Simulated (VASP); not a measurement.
VASP runs on Bi₂Te₃ (space group R-3m) share one base input (HSE06 screened hybrid, plane waves, VASP's PBE PAW potentials (set 64)) and change the settings named in each case.

**POSCAR**
```
Bi2Te3
1
    2.1997870000     1.2700470000    10.7072730000
   -2.1997870000     1.2700470000    10.7072730000
    0.0000000000    -2.5400960000    10.7072730000
Bi Te
2 3
Direct
  0.6031700000   0.6031700000   0.6031700000
  0.3968300000   0.3968300000   0.3968300000
  0.7831930000   0.7831930000   0.7831930000
  0.2168070000   0.2168070000   0.2168070000
  0.0000000000   0.0000000000   0.0000000000
```

**KPOINTS**
```
Automatic mesh
0
Gamma
3 3 3
0 0 0
```

**INCAR**
```
AEXX  =  0.25
ALGO  =  Normal
EDIFF  =  1E-6
ENCUT  =  300
GGA  =  PE
HFSCREEN  =  0.2
ISIF  =  2
ISMEAR  =  0
ISYM  =  3
LASPH  =  T
LCHARG  =  F
LHFCALC  =  T
LMAXMIX  =  4
LREAL  =  F
LWAVE  =  F
NELM  =  100
PREC  =  Accurate
PRECFOCK  =  Fast
SIGMA  =  0.05
SYSTEM  =  Bi2Te3
```

POTCAR, in this order: Bi_d Te (PBE.64 set). Program: vasp_std.

```csv
change,E(σ→0) (eV/atom),pressure (GPa),largest force (eV/Å)
base run,-4.4810,-0.67,0.272
"AEXX removed, HFSCREEN removed, ISYM removed, LHFCALC removed, PRECFOCK removed",-3.6716,?,?
"HFRCUT = -1, HFSCREEN removed",-5.0944,-2.77,0.342
KPOINTS 1×1×1 Γ-centred mesh,-0.9711,23.29,2.038
KPOINTS 2×2×2 Γ-centred mesh,-4.3096,0.97,0.883
ENCUT = 240,-4.4757,-0.99,0.269
ENCUT = 270,-4.4799,-0.50,0.272
KPOINTS 1×1×1 Γ-centred mesh,-0.9711,23.29,2.038
```

Task: Fill in the missing entries.

Result: 
- AEXX removed, HFSCREEN removed, ISYM removed, LHFCALC removed, PRECFOCK removed, pressure (GPa): 1.06
- AEXX removed, HFSCREEN removed, ISYM removed, LHFCALC removed, PRECFOCK removed, largest force (eV/Å): 0.072

The 3×3×3 mesh isn't shown to be converged: from 2×2×2 to 3×3×3 the hybrid's pressure still moves from 0.97 to -0.67 GPa and its largest force from 0.883 to 0.272 eV/Å. The differences between functionals here hold for this mesh only and may largely come from it.

Energies of different potentials or functionals have different zeros.  Unless said otherwise, spin-orbit coupling is left out, though it shifts the bands of the heavy elements here.

Left out are runs that ran out of time, are held back, or changed the cell or the kind of run, fixed moments of cells without a moment, rows past the twelfth, gaps on odd meshes, pressures of charged cells and columns that move by less than the noise.

The structure comes from a computed database's Bi2Te3 entry; how it stands against other phases isn't given here. The cell was not relaxed at this level, forces remain on its atoms, its lattice was scaled by up to 2.5 %.
